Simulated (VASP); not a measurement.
# LaBi: structure and properties in VASP, part 2 of 5

How well does r2SCAN reproduce what experiment finds for LaBi? The cell is relaxed first, and properties follow on it. The start is a cell from a database of measured crystal structures.

VASP 6.6.1, plane waves and PAW; the level of theory is named at each step.

Still holding for the runs below: The k-mesh is coarse for a metal.

So far. Step 2 (Full relaxation (r2SCAN)): It ends with forces that vanish by symmetry and a pressure of 0.02 GPa. The volume lies +4.2 % from that of the database's start. Step 3 (Second relaxation): It ends with forces that vanish by symmetry and a pressure of 0.02 GPa. The volume moved by under 0.01 %: the run met its threshold at the first step.

The database entry behind the starting cell differs from later determinations by our own check (about 0.2 % short), so it need not match the best structure at ambient conditions.

### Step 4. Single point with fields (r2SCAN)

Level of this step: r2SCAN; plane waves and PAW (La, Bi_d) (VASP).

A single point on the relaxed cell gives a clean self-consistent state, with density, ELF and potential written out.

Input file INCAR:

```
SYSTEM = LaBi
PREC = Accurate
ENCUT = 400
EDIFF = 1E-06
NELM = 100
ISMEAR = 1
SIGMA = 0.2
LREAL = .FALSE.
ALGO = Normal
METAGGA = R2SCAN
LASPH = .TRUE.
NBANDS = 19
LORBIT = 11
LWAVE = .FALSE.
LCHARG = .TRUE.
ISIF = 2
LELF = .TRUE.
LVHAR = .TRUE.
```

Input file POSCAR:

```
LaBi
1.0
    0.0000000000      3.3276522019      3.3276522019
    3.3276522019      0.0000000000      3.3276522019
    3.3276522019      3.3276522019      0.0000000000
La Bi
1 1
Direct
    0.0000000000      0.0000000000      0.0000000000
    0.5000000000      0.5000000000      0.5000000000
```

Input file KPOINTS:

```
Automatic mesh
0
Gamma
6 6 6
0 0 0
```

PAW data sets: La and Bi_d (PBE family, release 64).

Launch:

```sh
$ mpirun -np 2 vasp_std
```

What it wrote:

```text
[banner, memory and clock lines left out]
running    2 mpi-ranks, on    1 nodes
 distrk:  each k-point on    2 cores,    1 groups
 distr:  one band on    1 cores,    2 groups

 POSCAR found type information on POSCAR LaBi
 POSCAR found :  2 types and       2 ions
 [... a notice as in an earlier step ...]

 LDA part: xc-table for (None), standard interpolation
|                                                                             |
|           W    W    AA    RRRRR   N    N  II  N    N   GGGG   !!!           |
|           W    W   A  A   R    R  NN   N  II  NN   N  G    G  !!!           |
|           W    W  A    A  R    R  N N  N  II  N N  N  G       !!!           |
|           W WW W  AAAAAA  RRRRR   N  N N  II  N  N N  G  GGG   !            |
|           WW  WW  A    A  R   R   N   NN  II  N   NN  G    G                |
|           W    W  A    A  R    R  N    N  II  N    N   GGGG   !!!           |
|                                                                             |
|     The number of bands has been changed from the values supplied in        |
|     The orbitals not found in the WAVECAR file will be initialized with     |
|     random numbers, which is usually adequate. For correlated               |
|     calculations, however, you should redo the groundstate calculation.     |
|     I found NBANDS = 19. Now, NBANDS = 20.                                  |
|                                                                             |

 POSCAR, INCAR and KPOINTS ok, starting setup
 FFT: planning ... GRIDC
 FFT: planning ... GRID_SOFT
 FFT: planning ... GRID
 WAVECAR not read
 entering main loop
       N       E                     dE             d eps       ncg     rms          rms(c)
DAV:   1     0.177244705994E+03    0.17724E+03   -0.98675E+03   656   0.148E+03
DAV:   2    -0.681483106665E+02   -0.24539E+03   -0.23727E+03   768   0.333E+02
DAV:   3    -0.952739191672E+02   -0.27126E+02   -0.26606E+02   844   0.152E+02
DAV:   4    -0.973092443512E+02   -0.20353E+01   -0.19599E+01  1204   0.352E+01
DAV:   5    -0.973896776546E+02   -0.80433E-01   -0.80366E-01   960   0.515E+00    0.334E+00
DAV:   6    -0.908375185158E+02    0.65522E+01   -0.19433E+00  1108   0.149E+01    0.192E+00
DAV:   7    -0.908586477201E+02   -0.21129E-01   -0.35962E-01  1128   0.376E+00    0.980E-01
DAV:   8    -0.908754968063E+02   -0.16849E-01   -0.32256E-02  1148   0.152E+00    0.441E-01
DAV:   9    -0.908807120910E+02   -0.52153E-02   -0.21643E-02  1144   0.148E+00    0.106E-01
DAV:  10    -0.908806705712E+02    0.41520E-04   -0.24108E-03  1148   0.436E-01    0.227E-02
DAV:  11    -0.908806767594E+02   -0.61883E-05   -0.80220E-05  1020   0.693E-02    0.178E-02
DAV:  12    -0.909499752439E+02   -0.69298E-01   -0.68202E-01   980   0.487E+00    0.736E-01
DAV:  13    -0.908761311072E+02    0.73844E-01   -0.54926E-01  1008   0.448E+00    0.126E-01
DAV:  14    -0.908803565631E+02   -0.42255E-02   -0.37769E-02  1000   0.701E-01    0.434E-02
DAV:  15    -0.908806797673E+02   -0.32320E-03   -0.26657E-03  1036   0.222E-01    0.224E-02
DAV:  16    -0.908806811488E+02   -0.13816E-05   -0.12075E-04  1156   0.603E-02    0.165E-02
DAV:  17    -0.908806793128E+02    0.18360E-05   -0.82500E-06  1172   0.137E-02    0.154E-02
DAV:  18    -0.908806796045E+02   -0.29169E-06   -0.58482E-07   780   0.564E-03
   1 F= -.90880680E+02 E0= -.90880916E+02  d E =0.710196E-03
```

It took 64 s on 2 MPI ranks of AMD EPYC 7R43, shared host; peak memory 0.29 GiB.

Parts of OUTCAR (step 4):

```text
The static configuration has the point symmetry O_h .

 Found     16 irreducible k-points:

   k-points           NKPTS =     16   k-points in BZ     NKDIM =     16   number of bands    NBANDS=     20

   NELECT =      26.0000    total number of electrons

 E-fermi :   6.6414

 k-point     1 :       0.0000    0.0000    0.0000
  band No.  band energies     occupation
    ...
      6     -15.5705      2.00000
      7     -10.6977      2.00000
      8     -10.6977      2.00000
      9     -10.6977      2.00000
     10      -4.2482      2.00000
     11       6.7471      0.22944
     12       6.7471      0.22943
     13       6.7471      0.22943
     14       7.9921     -0.00000
     15       7.9921     -0.00000
    ...

 k-point     2 :       0.1667    0.0000    0.0000
  band No.  band energies     occupation
    ...
      9     -10.6883      2.00000
     10      -4.0196      2.00000
     11       5.4288      2.00000
     12       5.9962      2.00005
     13       5.9962      2.00005
     14       8.0500     -0.00000
     15       8.2530     -0.00000
     16       8.2530     -0.00000
     17       8.7904     -0.00000
     18       8.8200     -0.00000
    ...

  Total       -0.0079041     -0.0079041     -0.0079041      0.0000000      0.0000000     -0.0000000
  in kB       -0.1718376     -0.1718376     -0.1718376      0.0000000      0.0000000     -0.0000000
  external PRESSURE =      -0.1718376 kB  Pullay stress =       0.0000000 kB

 POSITION                                       TOTAL-FORCE (eV/Angst)
 -----------------------------------------------------------------------------------
      0.00000      0.00000      0.00000         0.000000      0.000000      0.000000
      3.32765      3.32765      3.32765        -0.000000     -0.000000     -0.000000
 -----------------------------------------------------------------------------------
    total drift:                                0.000000     -0.000000      0.000000

  FREE ENERGIE OF THE ION-ELECTRON SYSTEM (eV)
  ---------------------------------------------------
  free  energy   TOTEN  =       -90.8806796045 eV

  energy  without entropy=      -90.8813898004  energy(sigma->0) =      -90.88091634

[... 8 parts as in an earlier step ...]

[... 5 further parts left out ...]
```

This step gave:

```
SCF cycles : 18
bands      : 20
pressure   : -0.01718 GPa
```

Valence electrons inside each PAW sphere by angular momentum. Sphere charges, by row:

| atom | s (e) | p (e) | d (e) | f (e) | tot (e) |
| --- | --- | --- | --- | --- | --- |
| La1 | 1.986 | 5.675 | 0.634 | 0.113 | 8.407 |
| Bi2 | 1.393 | 1.781 | 9.859 | 0 | 13.03 |

Electrostatic potential energy in the ac plane of the conventional cell at fractional y = 0.000, with atoms of La and Bi within 0.2 Å of it. With pseudopotentials it is smooth inside the atoms' cores, unlike the true potential.

Ten even steps from '_' (-109 eV) to '@' (3 eV), each cell a mean:
```
__..**%%@@@@@@**::__..==##@@@@@@##--__
--++##@@@@@@@@##++--==**@@@@@@@@%%**--
##%%%%@@@@@@@@@@%%####@@@@@@@@@@@@%%##
@@@@@@@@@@@@@@@@@@@@@@@@@@@@@@@@@@@@@@
@@@@@@@@@@@@@@@@@@@@@@@@@@@@@@@@@@@@@@
@@@@@@@@@@@@@@@@@@@@@@@@@@@@@@@@@@@@@@
##%%@@@@@@@@@@%%%%####%%@@@@@@@@@@@@##
--++%%@@@@@@@@##++----**%%@@@@@@@@**==
__::**@@@@@@%%++..____--##@@@@@@##==..
__..++@@@@@@%%++..____--##@@@@@@##--__
..--**@@@@@@%%**--....++%%@@@@@@%%++::
++**%%@@@@@@@@%%**++++##%%@@@@@@@@##**
%%@@@@@@@@@@@@@@%%%%%%@@@@@@@@@@@@@@@@
@@@@@@@@@@@@@@@@@@@@@@@@@@@@@@@@@@@@@@
@@@@@@@@@@@@@@@@@@@@@@@@@@@@@@@@@@@@@@
%%%%@@@@@@@@@@@@@@@@@@@@@@@@@@@@@@@@%%
++**%%@@@@@@@@%%**++**%%@@@@@@@@%%##**
..--**%%@@@@@@**--..::++%%@@@@@@%%++..
__..++%%@@@@%%++..____--##@@@@@@##--__
```
Columns run along a (6.7 Å; values clipped at the 3rd and 97th percentile), rows up along c (6.7 Å), edges of the conventional cell, whose origin can differ from the input's. Atoms in or near the plane, at fractional coordinates: La at (0.00, 0.00), La at (0.50, 0.50), Bi at (0.50, 0.00), Bi at (0.00, 0.50).

ELF in the ac plane of the conventional cell at fractional y = 0.000, with atoms of La and Bi within 0.2 Å of it. It is the smooth field of the valence electrons, not physical close to the nuclei.

Ten even steps from '_' (0.08) to '@' (0.85), each cell a mean:
```
++@@@@++::==++++::::..==**++----%%@@**
@@@@%%--..==++++++--==++++++::..**@@@@
%%##==____==**++++****++**++::__::**%%
--::______--++++++++++++++==..____..--
----::::....::::--------::..__..::::--
++++++++::______::----..____..==++++++
**++++**==____==##%%%%**::__::++**++**
--++++++==..--%%@@@@@@@@**..--++++++==
::::++++==::**@@@@++##@@%%----++**==..
--::++++==::**@@%%--++@@%%----++**--::
::--++++==..++@@@@%%@@@@##::--++++++::
++++++**==..::**@@@@@@%%==__::++++++++
++++****--____::++****--____::++**++++
======--..____....::::..____..--======
::....____..--============::..____..::
**==..____--****++++++++**++::____--++
@@@@**....==**++++++++++++++::__==%%@@
%%@@@@==..==++++--::::++++++--::##@@@@
--%%@@**::==++++::--::--**++----%%@@++
```
Columns run along a (6.7 Å), rows up along c (6.7 Å), edges of the conventional cell, whose origin can differ from the input's. Atoms in or near the plane, at fractional coordinates: La at (0.00, 0.00), La at (0.50, 0.50), Bi at (0.50, 0.00), Bi at (0.00, 0.50).

Valence density in the ac plane of the conventional cell at fractional y = 0.000, with atoms of La and Bi within 0.2 Å of it. It is the smooth field of the valence electrons, not physical close to the nuclei.

Values in units of 1e0 e/Å³, 10 rows by 16 columns, each cell a mean:
```
1.2 1.5 0.7 0.2 0.2 0.4 1.7 4.6 5.6 2.8 0.7 0.2 0.2 0.4 1.3 1.4
0.7 0.4 0.2 0.1 0.1 0.2 0.3 0.6 0.7 0.4 0.2 0.1 0.1 0.1 0.3 0.6
0.2 0.2 0.1 0.1 0.1 0.1 0.1 0.2 0.2 0.2 0.1 0.1 0.1 0.1 0.1 0.2
1.2 0.7 0.3 0.1 0.1 0.2 0.5 1.0 1.0 0.7 0.2 0.1 0.1 0.2 0.5 1.1
7.4 3.6 0.8 0.3 0.2 0.5 1.4 1.1 0.7 1.5 0.8 0.2 0.2 0.5 2.1 6.1
5.6 2.8 0.7 0.2 0.2 0.4 1.3 1.4 1.2 1.5 0.7 0.2 0.2 0.4 1.7 4.6
0.7 0.4 0.2 0.1 0.1 0.1 0.3 0.6 0.7 0.4 0.2 0.1 0.1 0.2 0.3 0.6
0.2 0.2 0.1 0.1 0.1 0.1 0.1 0.2 0.2 0.2 0.1 0.1 0.1 0.1 0.1 0.2
1.0 0.7 0.2 0.1 0.1 0.2 0.5 1.1 1.2 0.7 0.3 0.1 0.1 0.2 0.5 1.0
0.7 1.5 0.8 0.2 0.2 0.5 2.1 6.1 7.4 3.6 0.8 0.3 0.2 0.5 1.4 1.1
```
Columns run along a (6.7 Å), rows up along c (6.7 Å), edges of the conventional cell, whose origin can differ from the input's. Atoms in or near the plane, at fractional coordinates: La at (0.00, 0.00), La at (0.50, 0.50), Bi at (0.50, 0.00), Bi at (0.00, 0.50).

In this run the pressure is -0.02 GPa, small enough to go on.

### Step 5. Bands along the symmetry lines (r2SCAN)

The mesh alone shows little of the dispersion and can miss band extrema, so KPOINTS_OPT adds a path through the symmetry points after the self-consistent cycle.

Input file INCAR:

```
SYSTEM = LaBi
PREC = Accurate
ENCUT = 400
EDIFF = 1E-06
NELM = 100
ISMEAR = 1
SIGMA = 0.2
LREAL = .FALSE.
ALGO = Normal
METAGGA = R2SCAN
LASPH = .TRUE.
NBANDS = 25
LORBIT = 11
LWAVE = .FALSE.
LCHARG = .FALSE.
KPAR = 2
```

POSCAR is that of step 4.

KPOINTS is that of step 4.

Input file KPOINTS_OPT:

```
Line mode
16
Line-mode
Reciprocal
  0.00000000   0.00000000   0.00000000 GAMMA
  0.50000000   0.00000000   0.50000000 X

  0.50000000   0.00000000   0.50000000 X
  0.50000000   0.25000000   0.75000000 W

  0.50000000   0.25000000   0.75000000 W
  0.37500000   0.37500000   0.75000000 K

  0.37500000   0.37500000   0.75000000 K
  0.00000000   0.00000000   0.00000000 GAMMA

  0.00000000   0.00000000   0.00000000 GAMMA
  0.50000000   0.50000000   0.50000000 L

  0.50000000   0.50000000   0.50000000 L
  0.62500000   0.25000000   0.62500000 U

  0.62500000   0.25000000   0.62500000 U
  0.50000000   0.25000000   0.75000000 W

  0.50000000   0.25000000   0.75000000 W
  0.50000000   0.50000000   0.50000000 L

  0.50000000   0.50000000   0.50000000 L
  0.37500000   0.37500000   0.75000000 K

  0.62500000   0.25000000   0.62500000 U
  0.50000000   0.00000000   0.50000000 X
```

Launch:

```sh
$ mpirun -np 2 vasp_std
```

What it wrote:

```text
[... set-up lines as in an earlier step ...]
 entering main loop
       N       E                     dE             d eps       ncg     rms          rms(c)
DAV:   1     0.170948809504E+03    0.17095E+03   -0.98568E+03   840   0.122E+03
DAV:   2    -0.651336665885E+02   -0.23608E+03   -0.21768E+03   841   0.280E+02
DAV:   3    -0.952774278048E+02   -0.30144E+02   -0.29396E+02   967   0.124E+02
DAV:   4    -0.973584896290E+02   -0.20811E+01   -0.20699E+01  1459   0.311E+01
DAV:   5    -0.973951288541E+02   -0.36639E-01   -0.36593E-01  1100   0.330E+00    0.331E+00
DAV:   6    -0.908366676329E+02    0.65585E+01   -0.18937E+00  1401   0.118E+01    0.195E+00
DAV:   7    -0.908582117762E+02   -0.21544E-01   -0.24296E-01  1367   0.286E+00    0.101E+00
DAV:   8    -0.908761461870E+02   -0.17934E-01   -0.34206E-02  1326   0.112E+00    0.408E-01
DAV:   9    -0.908807227433E+02   -0.45766E-02   -0.17293E-02  1304   0.125E+00    0.114E-01
DAV:  10    -0.908806817776E+02    0.40966E-04   -0.15722E-03  1459   0.318E-01    0.381E-02
DAV:  11    -0.908806745128E+02    0.72648E-05   -0.14110E-04  1167   0.940E-02    0.177E-02
DAV:  12    -0.908806828960E+02   -0.83832E-05   -0.45147E-05  1337   0.391E-02    0.451E-03
DAV:  13    -0.908806844517E+02   -0.15557E-05   -0.14470E-05  1300   0.205E-02    0.301E-03
DAV:  14    -0.908807883636E+02   -0.10391E-03   -0.11104E-03  1050   0.152E-01    0.289E-02
DAV:  15    -0.908806760961E+02    0.11227E-03   -0.11504E-03  1153   0.171E-01    0.887E-03
DAV:  16    -0.908806834246E+02   -0.73285E-05   -0.88247E-05  1423   0.244E-02    0.399E-03
DAV:  17    -0.908806840582E+02   -0.63361E-06   -0.24797E-06  1074   0.812E-03
   1 F= -.90880684E+02 E0= -.90880921E+02  d E =0.710765E-03
 Start KPOINTS_OPT (optional k-point list driver)
k-point batch [1-16\160]
       N       E                     dE             ncg
DAV:   1     0.342390538872E+03   -0.53495E+04      832
DAV:   2    -0.349073196271E+04   -0.38331E+04      856
DAV:   3    -0.393763654273E+04   -0.44690E+03      959
DAV:   4    -0.396757843446E+04   -0.29942E+02     1360
DAV:   5    -0.396876539679E+04   -0.11870E+01     1147
DAV:   6    -0.396884171754E+04   -0.76321E-01     1356
DAV:   7    -0.396884420654E+04   -0.24890E-02     1194
DAV:   8    -0.396884433386E+04   -0.12732E-03     1308
DAV:   9    -0.396884434043E+04   -0.65624E-05     1046
DAV:  10    -0.396884434094E+04   -0.51400E-06      652
[...]
k-point batch [145-160\160]
       N       E                     dE             ncg
DAV:   1     0.721979717647E+02   -0.11356E+05      848
DAV:   2    -0.351016793726E+04   -0.35824E+04      819
DAV:   3    -0.398694519891E+04   -0.47678E+03     1023
DAV:   4    -0.401435682239E+04   -0.27412E+02     1292
DAV:   5    -0.401553081424E+04   -0.11740E+01     1231
DAV:   6    -0.401559754004E+04   -0.66726E-01     1336
DAV:   7    -0.401559859261E+04   -0.10526E-02     1183
DAV:   8    -0.401559865544E+04   -0.62825E-04     1304
DAV:   9    -0.401559865750E+04   -0.20635E-05      941
DAV:  10    -0.401559865768E+04   -0.18374E-06      664
```

The job ended after 5.3 min (2 MPI ranks; peak memory 0.32 GiB).

Parts of OUTCAR (step 5):

```text
   k-points           NKPTS =     16   k-points in BZ     NKDIM =     16   number of bands    NBANDS=     25

   NELECT =      26.0000    total number of electrons

 E-fermi :   6.6412

 k-point     1 :       0.0000    0.0000    0.0000
  band No.  band energies     occupation
    ...
      6     -15.5708      2.00000
      7     -10.6999      2.00000
      8     -10.6999      2.00000
      9     -10.6999      2.00000
     10      -4.2481      2.00000
     11       6.7469      0.22940
     12       6.7469      0.22940
     13       6.7469      0.22940
     14       7.9917     -0.00000
     15       7.9917     -0.00000
    ...

  Total        0.0090013      0.0090013      0.0090013      0.0000000     -0.0000000      0.0000000
  in kB        0.1956917      0.1956917      0.1956917      0.0000000     -0.0000000      0.0000000
  external PRESSURE =       0.1956917 kB  Pullay stress =       0.0000000 kB

 POSITION                                       TOTAL-FORCE (eV/Angst)
 -----------------------------------------------------------------------------------
      0.00000      0.00000      0.00000        -0.000000      0.000000     -0.000000
      3.32765      3.32765      3.32765         0.000000     -0.000000      0.000000
 -----------------------------------------------------------------------------------
    total drift:                               -0.000000     -0.000000     -0.000000

  FREE ENERGIE OF THE ION-ELECTRON SYSTEM (eV)
  ---------------------------------------------------
  free  energy   TOTEN  =       -90.8806840582 eV

  energy  without entropy=      -90.8813948229  energy(sigma->0) =      -90.88092098

[... 8 parts as in an earlier step ...]

[... 8 further parts left out ...]
```

Spin-orbit coupling is off here; with elements this heavy it splits and shifts levels by tenths of an eV or more.

Numbers from this step:

```
SCF cycles : 17
bands      : 25
pressure   : 0.01957 GPa
```

Electronic bands along the path, in eV, zero at the Fermi level; # counts the bands kept:

| point | #1 | #2 | #3 | #4 | #5 | #6 | #7 |
| --- | --- | --- | --- | --- | --- | --- | --- |
| Γ | 0.11 | 0.11 | 0.11 | 1.35 | 1.35 | 1.35 | 1.97 |
| 0.47 of the way | -2.24 | -0.46 | -0.46 | 0.53 | 2.06 | 2.06 | 2.09 |
| X | -1.85 | -0.50 | -0.50 | -0.08 | 2.13 | 2.15 | 2.19 |
| 0.53 of the way | -1.81 | -1.39 | -1.20 | 0.92 | 2.07 | 2.15 | 2.18 |
| W | -1.94 | -1.63 | -1.63 | 1.76 | 1.76 | 2.17 | 2.17 |
| 0.53 of the way | -2.00 | -1.75 | -1.36 | 1.35 | 1.99 | 2.14 | 2.18 |
| K | -2.03 | -1.78 | -1.21 | 1.11 | 2.09 | 2.09 | 2.18 |
| 0.53 of the way | -2.31 | -1.40 | -0.95 | 1.65 | 1.71 | 2.06 | 2.12 |
| Γ | 0.11 | 0.11 | 0.11 | 1.35 | 1.35 | 1.35 | 1.97 |
| 0.47 of the way | -1.91 | -1.04 | -1.04 | 1.46 | 1.79 | 1.79 | 2.21 |
| L | -3.39 | -1.81 | -1.81 | 1.89 | 2.09 | 2.09 | 2.25 |
| 0.53 of the way | -2.90 | -1.73 | -1.61 | 1.73 | 2.02 | 2.07 | 2.20 |
| U | -2.03 | -1.78 | -1.21 | 1.11 | 2.09 | 2.09 | 2.18 |
| 0.53 of the way | -1.99 | -1.74 | -1.40 | 1.40 | 1.97 | 2.15 | 2.17 |
| W | -1.94 | -1.63 | -1.63 | 1.76 | 1.76 | 2.17 | 2.17 |
| 0.47 of the way | -2.76 | -1.70 | -1.59 | 1.79 | 1.90 | 2.11 | 2.19 |
| L | -3.39 | -1.81 | -1.81 | 1.89 | 2.09 | 2.09 | 2.25 |
| 0.47 of the way | -3.00 | -1.74 | -1.65 | 1.78 | 2.02 | 2.08 | 2.21 |
| K | -2.03 | -1.78 | -1.21 | 1.11 | 2.09 | 2.09 | 2.18 |
| jump to U | -2.03 | -1.78 | -1.21 | 1.11 | 2.09 | 2.09 | 2.18 |
| 0.53 of the way | -1.84 | -1.11 | -0.72 | 0.39 | 2.12 | 2.14 | 2.19 |
| X | -1.85 | -0.50 | -0.50 | -0.08 | 2.13 | 2.15 | 2.19 |

Of the projections kept (La, Bi), the largest for each band there; the rest of the weight can lie on other orbitals:

| point | #1 | #2 | #3 | #4 | #5 | #6 | #7 |
| --- | --- | --- | --- | --- | --- | --- | --- |
| Γ | Bi 0.63 | Bi 0.63 | Bi 0.63 | La 0.93 | La 0.93 | La 0.93 | La 1.00 |
| X | Bi 0.79 | Bi 0.75 | Bi 0.75 | La 0.90 | La 1.00 | La 0.99 | La 1.00 |
| W | Bi 0.68 | Bi 0.71 | Bi 0.71 | La 0.94 | La 0.94 | La 1.00 | La 1.00 |
| K | Bi 0.70 | Bi 0.75 | Bi 0.66 | La 0.86 | La 1.00 | La 0.99 | La 1.00 |
| Γ | Bi 0.63 | Bi 0.63 | Bi 0.63 | La 0.93 | La 0.93 | La 0.93 | La 1.00 |
| L | Bi 0.72 | Bi 0.60 | Bi 0.60 | La 0.98 | La 0.99 | La 0.99 | La 1.00 |

There is no gap at this level.

(Continued in part 3 of 5.)

[Lines on the potential files, build, host, timing and source positions are cut from VASP's logs without a mark.]

[Logs are printed without paths, hosts, clocks, repeated set-up lines and the standing remarks that a program may print on its own settings, such as how far it seeks lower states.]

[Hosts, paths, dates, database ids (printed as entryN), source tags and the programs' standing remarks are cut or masked in the printed files.]

[A measured line is paired with the nearest computed mode of its activity, which favours agreement.]

[In band tables of VASP the shares of atoms and orbitals are scaled to a sum of 1 inside the atoms' spheres.]
